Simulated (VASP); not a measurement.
OSZICAR of a VASP run on MgSe (rock salt):

### OSZICAR
```
       N       E                     dE             d eps       ncg     rms          rms(c)
DAV:   1     0.243169834970E+02    0.24317E+02   -0.36841E+03   472   0.812E+02
DAV:   2    -0.694401186863E+01   -0.31261E+02   -0.30044E+02   624   0.104E+02
DAV:   3    -0.791168188370E+01   -0.96767E+00   -0.96767E+00   528   0.247E+01
DAV:   4    -0.791481266991E+01   -0.31308E-02   -0.31308E-02   760   0.160E+00
DAV:   5    -0.791481806690E+01   -0.53970E-05   -0.53970E-05   544   0.462E-02    0.302E+00
DAV:   6    -0.768150768462E+01    0.23331E+00   -0.44966E-01   488   0.324E+00    0.194E+00
DAV:   7    -0.763792583918E+01    0.43582E-01   -0.20747E-01   592   0.236E+00    0.904E-01
DAV:   8    -0.763701716253E+01    0.90868E-03   -0.75066E-03   584   0.649E-01    0.179E-01
DAV:   9    -0.763699961848E+01    0.17544E-04   -0.90658E-05   624   0.789E-02    0.992E-02
DAV:  10    -0.763701623854E+01   -0.16620E-04   -0.88891E-05   608   0.595E-02    0.242E-02
DAV:  11    -0.763701356001E+01    0.26785E-05   -0.15342E-05   544   0.195E-02    0.669E-03
DAV:  12    -0.763701383052E+01   -0.27051E-06   -0.89439E-07   616   0.618E-03    0.188E-03
DAV:  13    -0.763701378358E+01    0.46938E-07   -0.47603E-08   344   0.137E-03
   1 F= -.76370138E+01 E0= -.76370138E+01  d E =-.115731E-15
```

**Question.** Which electronic solver shows in the log?

**Answer.** It is blocked Davidson (ALGO = Normal, or the opening steps of other solvers). The INCAR had ALGO = Normal.

**Question.** Can the final energy be trusted as converged?

**Answer.** The run converged. It stopped with EDIFF = 1E-7, NELM = 100 (AM05 GGA, plane waves, VASP's PBE PAW potentials (set 64)).

The compound is MgSe in the rock salt structure. This cell is one point of a volume scan, at 0.94 of the reference volume.
